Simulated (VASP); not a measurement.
Given:

```
CELL_PARAMETERS angstrom
      3.11109     0.00000     0.00000
     -1.55554     2.69428     0.00000
      0.00000     0.00000     3.34521
ATOMIC_POSITIONS crystal
  Nb 0.00000 0.00000 0.00000
  B  0.33333 0.66667 0.50000
  B  0.66667 0.33333 0.50000
```

All values below come from PBE GGA, VASP's PBE PAW potentials (set 64) (plane waves; VASP). Numerical set-up: 520 eV cut-off, 9×9×7 Γ-centred mesh, first-order Methfessel-Paxton smearing of 0.10 eV, potentials Nb_sv B.

Give the stress tensor in GPa (positive for a compressed cell).

```
-2.41   0.00   0.00
 0.00  -2.41   0.00
 0.00   0.00  -1.69
```
The pressure is its mean diagonal, -2.17 GPa.

The structure comes from a computed database's NbB2 entry (P6/mmm); how it stands against other phases isn't given here. The cell was not relaxed at this level. The electron count is odd and the run is not spin-polarised, which forces a metal.
